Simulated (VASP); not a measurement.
# VGa3Co: single point with r2SCAN

Crystal: VGa3Co.

```
Co Ga V
1.0
     3.71194    0.00000    0.00000
     1.85597  -10.71457    0.00000
     0.00000    0.00000   -3.63868
Co Ga V
2 6 2
Direct
  0.20500 0.59000 0.75000
  0.79500 0.41000 0.25000
  0.65300 0.69400 0.75000
  0.34700 0.30600 0.25000
  0.32600 0.34800 0.75000
  0.67400 0.65200 0.25000
  0.52500 0.95000 0.75000
  0.47500 0.05000 0.25000
  0.92800 0.14400 0.75000
  0.07200 0.85600 0.25000
```

The cell was built by a generator and needn't be a form met in nature.

```json
{
  "Program": "VASP 6.6.1",
  "Task": "single point",
  "Functional": "r2SCAN",
  "Potentials or basis": "VASP PAW PBE potentials, release 64 (Co, Ga_d, V_sv)",
  "Cutoff": "520 eV",
  "k mesh": "5 × 5 × 5",
  "Occupations": "fermi-dirac, width 0.0211 eV",
  "Spin": "no spin polarisation"
}
```

| Quantity | Value |
| --- | --- |
| Pressure | 30.6 GPa |
| Largest force | 8.575 eV/Å |
| Band gap on the k mesh | none (metal or under the smearing width) |

Forces on the atoms (eV/Å):
```
Co   0.000  2.274  0.000
Co   0.000 -2.274  0.000
Ga   0.000 -8.575  0.000
Ga   0.000  8.575  0.000
Ga   0.000 -6.415  0.000
Ga   0.000  6.415  0.000
Ga   0.000  4.253  0.000
Ga   0.000 -4.253  0.000
V    0.000 -0.613  0.000
V    0.000  0.613  0.000
```

Stress tensor (GPa, compression positive):
```
-4.00  0.00  0.00
 0.00 -1.35  0.00
 0.00  0.00 97.19
```

Levels at points of the mesh, in eV from the Fermi level:
| k point | band 58 | band 59 | band 60 | band 61 | band 62 | band 63 | band 64 | band 65 |
| --- | --- | --- | --- | --- | --- | --- | --- | --- |
| (0.00, 0.00, 0.00) | -0.99 | -0.87 | -0.84 | 0.17 | 0.20 | 0.26 | 0.76 | 0.77 |

Wall time 15 min on 1 thread of Intel(R) Xeon(R) Platinum 8488C (Sapphire Rapids), on a shared host, peak memory 0.4 GiB.

Caveat: the pressure on the cell as given is tens of GPa; the PAW data sets were made with another functional, which shifts forces and pressure a little. Spin polarisation is off, so any magnetic state and its effect on volume and gap are missing.
